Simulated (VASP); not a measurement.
Computed with LDA (Ceperley-Alder, Perdew-Zunger), VASP's LDA PAW potentials (set 64) (plane waves; VASP).

VASP input:

KPOINTS:
```
kpoints
0
gamma
  4 4 4
```

### POSCAR
```
KMnF3
1
    4.1826800000     0.0000000000     0.0000000000
    0.0000000000     4.1826800000     0.0000000000
    0.0000000000     0.0000000000     4.1826800000
K Mn F
1 1 3
Direct
  0.5000000000   0.5000000000   0.5000000000
  0.0000000000   0.0000000000   0.0000000000
  0.5000000000   0.0000000000   0.0000000000
  0.0000000000   0.5000000000   0.0000000000
  0.0000000000   0.0000000000   0.5000000000
```

**INCAR**
```
SYSTEM=KMnF3
PREC=Accurate; ENCUT=400; LREAL=.FALSE.
LASPH=.TRUE.
EDIFF=1E-6; NELM=100; ALGO=Normal
LMAXMIX=4
ISMEAR=-1; SIGMA=0.02
ISPIN=2
ISIF=2
LWAVE=.FALSE.; LCHARG=.FALSE.; LORBIT=11
```

POTCAR, in this order: K_sv Mn_pv F (LDA.64 set). Program: vasp_std. The INCAR's line for the spin-polarised start is left out here.

What VASP printed:

**OUTCAR**
```
 ion  position               nearest neighbor table
   1  0.500  0.500  0.500-
   2  0.000  0.000  0.000-   3 2.09   4 2.09   5 2.09   5 2.09   4 2.09   3 2.09
   3  0.500  0.000  0.000-   2 2.09   2 2.09
   4  0.000  0.500  0.000-   2 2.09   2 2.09
   5  0.000  0.000  0.500-   2 2.09   2 2.09
  LATTYP: Found a simple cubic cell.
 ALAT       =     4.1826800000
 Subroutine PRICEL returns:
 Original cell was already a primitive cell.
 Subroutine GETGRP returns: Found 48 space group operations
The static configuration has the point symmetry O_h .
The dynamic configuration has the point symmetry O_h .
The overall configuration has the point symmetry O_h .
 Subroutine INISYM returns: Found 48 space group operations
 Subroutine IBZKPT returns following result:
 Found     10 irreducible k-points:

 Following reciprocal coordinates:
            Coordinates               Weight
  0.000000  0.000000  0.000000      1.000000
  0.250000  0.000000  0.000000      6.000000
  0.500000  0.000000  0.000000      3.000000
  0.250000  0.250000  0.000000     12.000000
  0.500000  0.250000  0.000000     12.000000
...
```

File OSZICAR:
```
       N       E                     dE             d eps       ncg     rms          rms(c)
DAV:   1     0.407042844861E+03    0.40704E+03   -0.20828E+04  1120   0.136E+03
DAV:   2    -0.393243340969E+01   -0.41098E+03   -0.39788E+03  1333   0.437E+02
DAV:   3    -0.314491515081E+02   -0.27517E+02   -0.27337E+02  1179   0.122E+02
DAV:   4    -0.328964350183E+02   -0.14473E+01   -0.14230E+01  1785   0.196E+01
DAV:   5    -0.329144888578E+02   -0.18054E-01   -0.18043E-01  1351   0.198E+00    0.162E+01
DAV:   6    -0.304994428067E+02    0.24150E+01   -0.16604E+01  1250   0.314E+01    0.144E+01
DAV:   7    -0.304044658108E+02    0.94977E-01   -0.10663E+00  1173   0.101E+01    0.956E+00
DAV:   8    -0.303670685049E+02    0.37397E-01   -0.15287E-01  1334   0.307E+00    0.484E+00
DAV:   9    -0.303473550721E+02    0.19713E-01   -0.29274E-02  1298   0.173E+00    0.620E-01
DAV:  10    -0.303480810917E+02   -0.72602E-03   -0.88844E-03  1473   0.687E-01    0.187E-01
DAV:  11    -0.303482676850E+02   -0.18659E-03   -0.41983E-04  1281   0.160E-01    0.950E-02
DAV:  12    -0.303482891926E+02   -0.21508E-04   -0.93320E-05  1414   0.757E-02    0.316E-02
DAV:  13    -0.303482894702E+02   -0.27755E-06   -0.10772E-05  1240   0.224E-02    0.219E-02
DAV:  14    -0.303482896762E+02   -0.20605E-06   -0.30939E-06   967   0.130E-02
   1 F= -.30348290E+02 E0= -.30348290E+02  d E =-.357705E-10  mag=     5.0000
```

File OUTCAR:
```
------------------------ aborting loop because EDIFF is reached ----------------------------------------
  FORCE on cell =-STRESS in cart. coord.  units (eV):
  Direction    XX          YY          ZZ          XY          YZ          ZX
  --------------------------------------------------------------------------------------
  Total       -5.4554170     -5.4554170     -5.4554170     -0.0000000      0.0000000     -0.0000000
  in kB     -119.4468262   -119.4468262   -119.4468262     -0.0000000      0.0000000     -0.0000000
  external PRESSURE =    -119.4468262 kB  Pullay stress =       0.0000000 kB
  volume of cell :       73.18
      direct lattice vectors                 reciprocal lattice vectors
     4.182680000  0.000000000  0.000000000     0.239081163  0.000000000  0.000000000
     0.000000000  4.182680000  0.000000000     0.000000000  0.239081163  0.000000000
     0.000000000  0.000000000  4.182680000     0.000000000  0.000000000  0.239081163
 POSITION                                       TOTAL-FORCE (eV/Angst)
 -----------------------------------------------------------------------------------
      2.09134      2.09134      2.09134         0.000000      0.000000      0.000000
      0.00000      0.00000      0.00000         0.000000      0.000000      0.000000
      2.09134      0.00000      0.00000         0.000000      0.000000      0.000000
      0.00000      2.09134      0.00000         0.000000      0.000000      0.000000
      0.00000      0.00000      2.09134         0.000000      0.000000      0.000000
 -----------------------------------------------------------------------------------
    total drift:                                0.000000      0.000000     -0.000000
  FREE ENERGIE OF THE ION-ELECTRON SYSTEM (eV)
  ---------------------------------------------------
  free  energy   TOTEN  =       -30.3482896762 eV

  energy  without entropy=      -30.3482896762  energy(sigma->0) =      -30.34828968

 total charge

# of ion       s       p       d       tot
------------------------------------------
    1        1.950   5.556   0.020   7.525
    2        0.184   6.171   4.980  11.335
    3        1.758   4.355   0.000   6.112
    4        1.758   4.355   0.000   6.112
    5        1.758   4.355   0.000   6.112
--------------------------------------------------
tot          7.407  24.790   5.000  37.197

 magnetization (x)

# of ion       s       p       d       tot
------------------------------------------
    1       -0.000   0.000   0.000   0.000
    2        0.023   0.021   4.486   4.530
    3        0.007   0.069   0.000   0.075
    4        0.007   0.069   0.000   0.075
    5        0.007   0.069   0.000   0.075
--------------------------------------------------
tot          0.044   0.226   4.487   4.757
```
(Selected blocks of OUTCAR.)

**OUTCAR**
```
 val. band max:        2.9462542778   @ k =   0.5000   0.5000   0.2500

 cond. band min:       3.8188413762   @ k =   0.0000   0.0000   0.0000


 Fermi energy:         3.3764905841

 spin component 1

 k-point     1 :       0.0000    0.0000    0.0000
  band No.  band energies     occupation
      1     -46.9663      1.00000
      2     -46.9663      1.00000
      3     -46.9663      1.00000
      4     -27.4423      1.00000
      5     -21.5602      1.00000
      6     -21.1054      1.00000
      7     -21.1054      1.00000
      8     -11.1607      1.00000
      9     -11.1607      1.00000
     10     -11.1607      1.00000
     11      -4.3311      1.00000
     12      -4.3311      1.00000
     13      -4.3311      1.00000
     14      -2.6868      1.00000
     15      -2.6868      1.00000
     16      -2.6868      1.00000
     17      -2.5276      1.00000
     18      -2.5276      1.00000
     19      -2.5276      1.00000
     20       0.1805      1.00000
     21       0.1805      1.00000
     22       0.1805      1.00000
     23       0.8627      1.00000
     24       0.8627      1.00000
     25       3.8188      0.00000
     26       7.6319      0.00000
     27       7.6319      0.00000

 k-point     2 :       0.2500    0.0000    0.0000
  band No.  band energies     occupation
      1     -46.9673      1.00000
      2     -46.9659      1.00000
      3     -46.9659      1.00000
      4     -27.4352      1.00000
      5     -21.5001      1.00000
      6     -21.1227      1.00000
      7     -21.0971      1.00000
      8     -11.1666      1.00000
      9     -11.1450      1.00000
     10     -11.1450      1.00000
     11      -4.6890      1.00000
     12      -4.2690      1.00000
     13      -4.2690      1.00000
     14      -3.0541      1.00000
     15      -2.9294      1.00000
     16      -2.9294      1.00000
     17      -2.7776      1.00000
     18      -2.6093      1.00000
     19      -2.6093      1.00000
...
```

At this cut-off the stress carries a Pulay error, which pulls relaxed volumes low. The run has a spin-polarised start. Other spin orders were not tried in this run.

The structure comes from a computed database's KMnF3 entry (Pm-3m); how it stands against other phases isn't given here. The cell was not relaxed at this level.
